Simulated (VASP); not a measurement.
Level of theory: PBEsol GGA, VASP's PBE PAW potentials (set 64) (plane waves; VASP 6.6.1).

A VASP calculation is set up with these files.

### INCAR
```
SYSTEM = Ir
PREC = Accurate
ENCUT = 400
EDIFF = 1E-7
NELM = 100
ALGO = Normal
LREAL = .FALSE.
LASPH = .TRUE.
ISMEAR = 0
SIGMA = 0.05
GGA = PS
LMAXMIX = 6
LWAVE = .FALSE.
LCHARG = .FALSE.
LORBIT = 11
ICHARG = 11
```

POSCAR:
```
Ir
1
   -1.5395171645     1.5395171645     1.5395171645
    1.5395171645    -1.5395171645     1.5395171645
    1.5395171645     1.5395171645    -1.5395171645
Ir
1
Direct
  0.0000000000   0.0000000000   0.0000000000
```

KPOINTS:
```
k-points along high-symmetry lines
15
Line-mode
Reciprocal
  0.000000   0.000000   0.000000 ! GAMMA
  0.500000  -0.500000   0.500000 ! H

  0.500000  -0.500000   0.500000 ! H
  0.000000   0.000000   0.500000 ! N

  0.000000   0.000000   0.500000 ! N
  0.000000   0.000000   0.000000 ! GAMMA

  0.000000   0.000000   0.000000 ! GAMMA
  0.250000   0.250000   0.250000 ! P

  0.250000   0.250000   0.250000 ! P
  0.500000  -0.500000   0.500000 ! H

  0.250000   0.250000   0.250000 ! P
  0.000000   0.000000   0.500000 ! N
```

POTCAR, in this order: Ir (PBE.64 set). Program: vasp_std. Read from the step before: CHGCAR.

The resulting files:

**OSZICAR**
```
       N       E                     dE             d eps       ncg     rms          rms(c)
DAV:   1     0.341596658167E+02    0.34160E+02   -0.38153E+03  1544   0.808E+02
DAV:   2    -0.849283287197E+01   -0.42652E+02   -0.40490E+02  1536   0.186E+02
DAV:   3    -0.899725154729E+01   -0.50442E+00   -0.49956E+00  1760   0.266E+01
DAV:   4    -0.900257948052E+01   -0.53279E-02   -0.52990E-02  1928   0.220E+00
DAV:   5    -0.900263548875E+01   -0.56008E-04   -0.55973E-04  1840   0.151E-01
DAV:   6    -0.900263668910E+01   -0.12004E-05   -0.12011E-05  2000   0.155E-02
DAV:   7    -0.900263672168E+01   -0.32574E-07   -0.30825E-07  1616   0.167E-03
   1 F= -.90026367E+01 E0= -.89988864E+01  d E =-.750059E-02
```

**OUTCAR**
```
 val. band max:        9.5087735171   @ k =   0.1429   0.1429   0.3571

 cond. band min:       9.5193124787   @ k =   0.1607   0.1607   0.3393



 k-point     1 :       0.0000    0.0000    0.0000
  band No.  band energies     occupation
      1      -1.1364      2.00000
      2       5.9014      2.00000
      3       5.9014      2.00000
      4       5.9014      2.00000
      5       8.9501      2.00000
      6       8.9501      2.00000
      7      26.4081      0.00000
      8      26.4081      0.00000

 k-point     2 :       0.0357   -0.0357    0.0357
  band No.  band energies     occupation
      1      -1.0194      2.00000
      2       5.8998      2.00000
      3       5.8998      2.00000
      4       5.9517      2.00000
      5       8.8294      2.00000
      6       8.9947      2.00000
      7      26.4705      0.00000
      8      26.5905      0.00000

 k-point     3 :       0.0714   -0.0714    0.0714
  band No.  band energies     occupation
      1      -0.6745      2.00000
      2       5.9019      2.00000
      3       5.9019      2.00000
      4       6.1013      2.00000
      5       8.4842      2.00000
      6       9.1217      2.00000
      7      26.6459      0.00000
      8      27.1188      0.00000

 k-point     4 :       0.1071   -0.1071    0.1071
  band No.  band energies     occupation
      1      -0.1207      2.00000
      2       5.9258      2.00000
      3       5.9258      2.00000
      4       6.3470      2.00000
      5       7.9587      2.00000
      6       9.3107      2.00000
      7      26.9134      0.00000
      8      27.9283      0.00000

 k-point     5 :       0.1429   -0.1429    0.1429
  band No.  band energies     occupation
      1       0.6078      2.00000
      2       5.9962      2.00000
      3       5.9962      2.00000
      4       6.6826      2.00000
      5       7.3100      2.00000
      6       9.5284      0.63584
      7      27.2470      0.00000
      8      28.1629      0.00000
...
```

The density is held fixed in this step, so its total energy and stress have no physical meaning. The crystal is a metal: the printed band edges don't mark a gap, and they and the occupations come from filling the k-points of the path alone, not a full mesh. Unless said otherwise, spin-orbit coupling is left out, though it shifts the bands of the heavy elements here.

The structure was generated: Ir was put into the bcc type (Im-3m), which need not be its known phase. It was relaxed first.
